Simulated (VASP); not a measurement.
# LaP (F-43m) in VASP: single point with HSE06

Aim: the single point of LaP with HSE06.

Program: VASP 6.6.1. These are calculated values, not measurements. Logs are shortened: lines on timing, memory, paths and dates and some standing lists are left out, and cuts for length are marked.

### Step 1. The structure

Symmetry: F-43m, No. 216, cubic system. Conventional cell: a = 6.633 Å, b = 6.633 Å, c = 6.633 Å, α = 90.00°, β = 90.00°, γ = 90.00°. La (site symmetry -43m) has 4 P at 2.87 Å as nearest neighbours. P (site symmetry -43m) is surrounded by 4 La at 2.87 Å.

The cell was built by a generator and needn't be a form met in nature.

### Step 2. Single point, HSE06

Input file POSCAR:

```
LaP
1.0
    0.0000000000      3.3164090019      3.3164090019
    3.3164090019      0.0000000000      3.3164090019
    3.3164090019      3.3164090019      0.0000000000
La P
1 1
Direct
    0.0000000000      0.0000000000      0.0000000000
    0.2500000000      0.2500000000      0.2500000000
```

Input file INCAR.step1:

```
PREC = Accurate ; ENCUT = 520
EDIFF = 1E-5 ; ISMEAR = 0
SIGMA = 0.01 ; LREAL = False
LASPH = True ; NELM = 80
ALGO = Normal ; ISIF = 2
LWAVE = True ; LCHARG = False
NBANDS = 15 ; GGA = PE
```

Input file INCAR.step2:

```
PREC = Accurate ; ENCUT = 520
EDIFF = 1E-6 ; ISMEAR = 0
SIGMA = 0.01 ; LREAL = False
LASPH = True ; NELM = 80
ALGO = Normal ; ISIF = 2
LWAVE = False ; LCHARG = False
GGA = PE ; LHFCALC = True
HFSCREEN = 0.2079 ; PRECFOCK = Normal
NBANDS = 15 ; ISTART = 1
```

Input file KPOINTS:

```
Automatic mesh
0
Gamma
  4 4 4
```

Potentials or basis: VASP PAW PBE potentials, release 64 (La, P).

Launch:

```sh
$ cat potpaw_PBE.64/La/POTCAR potpaw_PBE.64/P/POTCAR > POTCAR
$ cp INCAR.step1 INCAR
$ mpirun -np 1 vasp_std > vasp.out
$ cp INCAR.step2 INCAR
$ mpirun -np 1 vasp_std > vasp.out
```

OUTCAR:

```text
PREC = Accurate
   ENCUT = 520
   EDIFF = 1E-6
   ISMEAR = 0
   LREAL = False
   LASPH = True
   NELM = 80
   ISIF = 2
   GGA = PE
   LHFCALC = True
   HFSCREEN = 0.2079
   PRECFOCK = Normal
   ISTART = 1

 ion  position               nearest neighbor table
   1  0.000  0.000  0.000-   2 2.87   2 2.87   2 2.87   2 2.87
   2  0.250  0.250  0.250-   1 2.87   1 2.87   1 2.87   1 2.87

  LATTYP: Found a face centered cubic cell.
 ALAT       =     6.6328180038

  Lattice vectors:

 A1 = (   0.0000000000,   3.3164090019,   3.3164090019)
 A2 = (   3.3164090019,   0.0000000000,   3.3164090019)
 A3 = (   3.3164090019,   3.3164090019,   0.0000000000)

Analysis of symmetry for initial positions (statically):
=====================================================================
 Subroutine PRICEL returns:
 Original cell was already a primitive cell.

 Routine SETGRP: Setting up the symmetry group for a
 face centered cubic supercell.

 Subroutine GETGRP returns: Found 24 space group operations
 (whereof 24 operations were pure point group operations)
 out of a pool of 48 trial point group operations.

The static configuration has the point symmetry T_d .

Analysis of symmetry for dynamics (positions and initial velocities):
=====================================================================
 Subroutine PRICEL returns:
 Original cell was already a primitive cell.

 Routine SETGRP: Setting up the symmetry group for a
 face centered cubic supercell.

 Subroutine GETGRP returns: Found 24 space group operations
 (whereof 24 operations were pure point group operations)
 out of a pool of 48 trial point group operations.

The dynamic configuration has the point symmetry T_d .

 Subroutine INISYM returns: Found 24 space group operations
 (whereof 24 operations are pure point group operations),
 and found     1 'primitive' translations

----------------------------------------------------------------------------------------

                                     Primitive cell

  volume of cell :      72.9515

  direct lattice vectors                    reciprocal lattice vectors
     0.000000000  3.316409002  3.316409002    -0.150765481  0.150765481  0.150765481
     3.316409002  0.000000000  3.316409002     0.150765481 -0.150765481  0.150765481
     3.316409002  3.316409002  0.000000000     0.150765481  0.150765481 -0.150765481

  length of vectors
     4.690110589  4.690110589  4.690110589     0.261133474  0.261133474  0.261133474

  position of ions in fractional coordinates (direct lattice)
     0.000000000  0.000000000  0.000000000
     0.250000000  0.250000000  0.250000000

  ion indices of the primitive-cell ions
   primitive index   ion index
                 1           1
                 2           2

----------------------------------------------------------------------------------------

 KPOINTS: Automatic mesh

Automatic generation of k-mesh.
 Grid dimensions read from file:
 generate k-points for:    4    4    4

 Generating k-lattice:

  Cartesian coordinates                     Fractional coordinates (reciprocal lattice)
    -0.037691370  0.037691370  0.037691370     0.250000000  0.000000000  0.000000000
     0.037691370 -0.037691370  0.037691370     0.000000000  0.250000000  0.000000000
     0.037691370  0.037691370 -0.037691370     0.000000000  0.000000000  0.250000000

  Length of vectors
     0.065283368  0.065283368  0.065283368

  Shift w.r.t. Gamma in fractional coordinates (k-lattice)
     0.000000000  0.000000000  0.000000000

 Subroutine IBZKPT returns following result:
 ===========================================

 Found      8 irreducible k-points:

 Following reciprocal coordinates:
            Coordinates               Weight
  0.000000  0.000000  0.000000      1.000000
  0.250000  0.000000  0.000000      8.000000
  0.500000  0.000000  0.000000      4.000000
  0.250000  0.250000  0.000000      6.000000
  0.500000  0.250000  0.000000     24.000000
 -0.250000  0.250000  0.000000     12.000000
  0.500000  0.500000  0.000000      3.000000
 -0.250000  0.500000  0.250000      6.000000
   k-points           NKPTS =      8   k-points in BZ     NKDIM =     64   number of bands    NBANDS=     15
   number of dos      NEDOS =    301   number of ions     NIONS =      2
   total plane-waves  NPLWV =  46656
   dimension x,y,z NGX =    36 NGY =   36 NGZ =   36
   dimension x,y,z NGXF=    72 NGYF=   72 NGZF=   72
   ions per type =               1   1
   NGX,Y,Z   is equivalent  to a cutoff of  12.76, 12.76, 12.76 a.u.
   NGXF,Y,Z  is equivalent  to a cutoff of  25.52, 25.52, 25.52 a.u.
 SYSTEM =  unknown system
   PREC   = accura    normal or accurate (medium, high low for compatibility)
   ISTART =      1    job   : 0-new  1-cont  2-samecut
   ICHARG =      0    charge: 1-file 2-atom 10-const
   ISPIN  =      1    spin polarized calculation?
   LNONCOLLINEAR =      F non collinear calculations
   LSORBIT =      F    spin-orbit coupling
   LASPH  =      T    aspherical Exc in radial PAW
   ENCUT  =  520.0 eV  38.22 Ry    6.18 a.u.   8.72  8.72  8.72*2*pi/ulx,y,z
   NELM   =     80;   NELMIN=  2; NELMDL=  0     # of ELM steps
   EDIFF  = 0.1E-05   stopping-criterion for ELM
   LREAL  =      F    real-space projection
   EDIFFG = 0.1E-04   stopping-criterion for IOM
   NSW    =      0    number of steps for IOM
   IBRION =     -1    ionic relax: 0-MD 1-quasi-New 2-CG
   NFREE  =      0    steps in history (QN), initial steepest desc. (CG)
   ISIF   =      2    stress and relaxation
   ISYM   =      3    0-nonsym 1-usesym 2-fastsym
   POTIM  = 0.5000    time-step for ionic-motion
   TEBEG  =    0.0;   TEEND  =   0.0 temperature during run
   PSTRESS=    0.0 pullay stress
   NELECT =      16.0000    total number of electrons
   NUPDOWN=      -1.0000    fix difference up-down
   EMIN   =  10.00;   EMAX   =-10.00  energy-range for DOS
   EFERMI =   0.00;   METHOD = LEGACY
   ISMEAR =     0;   SIGMA  =   0.01  broadening in eV -4-tet -1-fermi 0-gaus
   EFERMI_NEDOS =   21; number of points for ismear=-14 and -15
   IALGO  =     38    algorithm
   IMIX   =      1    mixing-type and parameters
     AMIX     =   0.40;   BMIX     =  1.00
     AMIX_MAG =   1.60;   BMIX_MAG =  1.00
  volume/ion in A,a.u.               =      36.48       246.15
  Fermi-wavevector in a.u.,A,eV,Ry     =   0.987272  1.865673 13.261675  0.974706
  Thomas-Fermi vector in A             =   2.118714
   LORBIT       =      0    0 simple, 1 ext, 2 COOP (PROOUT), +10 PAW based schemes
   GGA     = PE    functional components
   LHFCALC =     T    Hartree Fock is set to
   PRECFOCK=normal    Normal, Fast or Accurate (Low or Medium for compatibility)
   ENCUT4O =  -1.0   cutoff for four orbital integrals eV
   NKREDX  =     1    reduce k-point grid by
   NKREDY  =     1    reduce k-point grid by
   NKREDZ  =     1    reduce k-point grid by
   AEXX    =    0.2500 exact exchange contribution
   HFSCREEN=    0.2079 screening length (either q_TF or 0.3 A-1)
   HFSCREENC=   0.2079 screening length for correlation (either q_TF or 0.3 A-1)
   ENCUTFOCK=  -1.0 apply spherical cutoff to Coloumb kernel
   IVDW    =     0    specifies the selected vdW correction
   LEPSILON=     F    determine dielectric tensor
   LRPA    =     F    only Hartree local field effects (RPA)
 non-spin polarized calculation
 Gauss-broadening in eV      SIGMA  =   0.01
  energy-cutoff  :      520.00
  volume of cell :       72.95
 maximum number of plane-waves:      1989
 NGX is ok and might be reduce to    36
  NGX = 28; NGY = 28; NGZ = 28

 number of electron      16.0000001 magnetization

 Free energy of the ion-electron system (eV)
  ---------------------------------------------------
  ext. energy  EPLUGINS =         0.00000000
  ---------------------------------------------------
  free energy    TOTEN  =       -14.03521210 eV

  energy without entropy =      -14.03521210  energy(sigma->0) =      -14.03521210

 E-fermi :   3.3759     XC(G=0):  -6.8945

 val. band max:        3.3304509363   @ k =  -0.2500   0.5000   0.2500
 cond. band min:       5.4380808681   @ k =  -0.2500   0.5000   0.2500
 fundamental gap:      2.1076299318
 Fermi energy:         3.3758815349

 k-point     1 :       0.0000    0.0000    0.0000
  band No.  band energies     occupation
      1     -30.9608      2.00000
      2     -13.4778      2.00000
      3     -13.4778      2.00000
      4     -13.4778      2.00000
      5      -6.0251      2.00000
      6       1.9744      2.00000
      7       1.9744      2.00000
      8       1.9744      2.00000
      9       6.0601      0.00000
     10       7.2200      0.00000
     11       7.2200      0.00000
     12       8.4254      0.00000
     13       8.4254      0.00000
     14       8.4254      0.00000
     15       8.9016      0.00000

 k-point     2 :       0.2500    0.0000    0.0000
  band No.  band energies     occupation
      1     -30.9521      2.00000
      2     -13.6675      2.00000
      3     -13.5007      2.00000
      4     -13.5007      2.00000
      5      -5.6867      2.00000
      6       1.8078      2.00000
      7       2.2204      2.00000
      8       2.2204      2.00000
      9       6.9578      0.00000
     10       6.9578      0.00000
     11       7.1235      0.00000
     12       8.3534      0.00000
     13       8.7412      0.00000
     14       8.7412      0.00000
     15       8.9065      0.00000
[... 77 lines left out ...]
      3     -13.5900      2.00000
      4     -13.5900      2.00000
      5      -5.1742      2.00000
      6       1.2696      2.00000
      7       3.3100      2.00000
      8       3.3100      2.00000
      9       5.5684      0.00000
     10       7.3127      0.00000
     11       8.1613      0.00000
     12       8.1613      0.00000
     13       8.4390      0.00000
     14       8.8548      0.00000
     15       8.8863      0.00000

 k-point     8 :      -0.2500    0.5000    0.2500
  band No.  band energies     occupation
      1     -30.9376      2.00000
      2     -13.8094      2.00000
      3     -13.6397      2.00000
      4     -13.5926      2.00000
      5      -5.1643      2.00000
      6       2.0764      2.00000
      7       2.3118      2.00000
      8       3.3305      2.00000
      9       5.4381      0.00000
     10       6.8058      0.00000
     11       8.1535      0.00000
     12       8.1599      0.00000
     13       8.6781      0.00000
     14       8.8480      0.00000
     15       8.8966      0.00000

------------------------ aborting loop because EDIFF is reached ----------------------------------------

  FORCE on cell =-STRESS in cart. coord.  units (eV):
  Direction    XX          YY          ZZ          XY          YZ          ZX
  --------------------------------------------------------------------------------------
  -------------------------------------------------------------------------------------
  Total       -0.1837272     -0.1837272     -0.1837272      0.0000000      0.0000000     -0.0000000
  in kB       -4.0350576     -4.0350576     -4.0350576      0.0000000      0.0000000     -0.0000000
  external PRESSURE =      -4.0350576 kB  Pullay stress =       0.0000000 kB

 VOLUME and BASIS-vectors are now :
 -----------------------------------------------------------------------------
  energy-cutoff  :      520.00
  volume of cell :       72.95
      direct lattice vectors                 reciprocal lattice vectors
     0.000000000  3.316409002  3.316409002    -0.150765481  0.150765481  0.150765481
     3.316409002  0.000000000  3.316409002     0.150765481 -0.150765481  0.150765481
     3.316409002  3.316409002  0.000000000     0.150765481  0.150765481 -0.150765481

 POSITION                                       TOTAL-FORCE (eV/Angst)
 -----------------------------------------------------------------------------------
      0.00000      0.00000      0.00000         0.000000      0.000000     -0.000000
      1.65820      1.65820      1.65820        -0.000000     -0.000000      0.000000
 -----------------------------------------------------------------------------------
    total drift:                               -0.000008     -0.000014     -0.000002

  FREE ENERGIE OF THE ION-ELECTRON SYSTEM (eV)
  ---------------------------------------------------
  free  energy   TOTEN  =       -14.0352121002 eV

  energy  without entropy=      -14.0352121002  energy(sigma->0) =      -14.03521210
```

It took 6.7 min on 1 thread of AMD EPYC 9R14 (Zen 4), shared host; peak memory 0.29 GiB.

What came out:

```
Free energy            : -14.0352 eV
Pressure               : -0.4 GPa
Band gap on the k mesh : 2.11 eV, direct
```

Caveat: the PAW data sets were made with another functional, which shifts forces and pressure a little; spin-orbit coupling is left out, which moves the levels of the heavy elements. A k mesh can miss the band edges.
